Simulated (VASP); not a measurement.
Output of a VASP run:

File OSZICAR:
```
       N       E                     dE             d eps       ncg     rms          rms(c)
DAV:   1     0.140950606691E+03    0.14095E+03   -0.10345E+04   560   0.111E+03
DAV:   2    -0.137674038469E+02   -0.15472E+03   -0.15268E+03   736   0.269E+02
DAV:   3    -0.211378574820E+02   -0.73705E+01   -0.73615E+01   920   0.546E+01
DAV:   4    -0.212866850504E+02   -0.14883E+00   -0.14877E+00   736   0.684E+00
DAV:   5    -0.212897227654E+02   -0.30377E-02   -0.30376E-02   824   0.741E-01    0.131E+01
DAV:   6    -0.196402698919E+02    0.16495E+01   -0.78534E+00   648   0.146E+01    0.532E+00
DAV:   7    -0.195838172731E+02    0.56453E-01   -0.48226E-01   744   0.417E+00    0.249E+00
DAV:   8    -0.195813240388E+02    0.24932E-02   -0.95529E-02   720   0.192E+00    0.501E-01
DAV:   9    -0.195829944061E+02   -0.16704E-02   -0.92504E-03   808   0.712E-01    0.235E-01
DAV:  10    -0.195832828694E+02   -0.28846E-03   -0.12403E-03   720   0.274E-01    0.709E-02
DAV:  11    -0.195833018311E+02   -0.18962E-04   -0.79301E-05   736   0.608E-02    0.255E-02
DAV:  12    -0.195833225839E+02   -0.20753E-04   -0.49170E-05   624   0.426E-02    0.964E-03
DAV:  13    -0.195833261695E+02   -0.35856E-05   -0.31314E-06   752   0.106E-02    0.343E-03
DAV:  14    -0.195833264963E+02   -0.32680E-06   -0.11979E-06   536   0.710E-03
   1 F= -.19583326E+02 E0= -.19583326E+02  d E =-.195833E+02
```

### OUTCAR
```
------------------------ aborting loop because EDIFF is reached ----------------------------------------
  FORCE on cell =-STRESS in cart. coord.  units (eV):
  Direction    XX          YY          ZZ          XY          YZ          ZX
  --------------------------------------------------------------------------------------
  Total        0.0044523      0.0044523      0.0291510      0.0000000      0.0000000      0.0000000
  in kB        0.0847463      0.0847463      0.5548670      0.0000000      0.0000000      0.0000000
  external PRESSURE =       0.2414532 kB  Pullay stress =       0.0000000 kB
  volume of cell :       84.17
      direct lattice vectors                 reciprocal lattice vectors
     3.805982733  0.000000000  0.000000000     0.262744229  0.151695439  0.000000000
    -1.902991367  3.296078014  0.000000000     0.000000000  0.303390877  0.000000000
     0.000000000  0.000000000  6.709830113     0.000000000  0.000000000  0.149035070
  FREE ENERGIE OF THE ION-ELECTRON SYSTEM (eV)
  ---------------------------------------------------
  free  energy   TOTEN  =       -19.5833264963 eV

  energy  without entropy=      -19.5833264963  energy(sigma->0) =      -19.58332650

 reached required accuracy - stopping structural energy minimisation
```
(Selected blocks of OUTCAR.)

File POSCAR:
```
ZrSe2
1
    3.8059827333     0.0000000000     0.0000000000
   -1.9029913666     3.2960780145     0.0000000000
    0.0000000000     0.0000000000     6.7098301131
Zr Se
1 2
Direct
  0.0000000000   0.0000000000   0.0000000000
  0.6666670000   0.3333330000   0.7645954553
  0.3333330000   0.6666670000   0.2354045447
```

**Question.** Write an INCAR and KPOINTS that could have produced this output.

**Answer.** Several could match; the one computed here: the input of the run itself, PBE GGA, plane waves, VASP's PBE PAW potentials (set 64).

KPOINTS:
```
Automatic mesh
0
Gamma
6 6 3
0 0 0
```

INCAR:
```
SYSTEM = ZrSe2
PREC = Accurate; ENCUT = 400; LREAL = .False.
LASPH = .True.
EDIFF = 1E-6; NELM = 100; ALGO = Normal
LMAXMIX = 4
ISMEAR = 0; SIGMA = 0.05
GGA = PE
IBRION = 2; NSW = 60; ISIF = 3
EDIFFG = -0.02
LWAVE = .False.; LCHARG = .False.
```

POTCAR, in this order: Zr_sv Se (PBE.64 set). Program: vasp_std.

Without a dispersion term in the relaxation, distances and binding between the weakly bound layers, chains or molecules are unreliable, and so is what depends on them.

The structure comes from a computed database's ZrSe2 entry (P-3m1); how it stands against other phases isn't given here. It was relaxed first. The start is the result of an earlier pass.
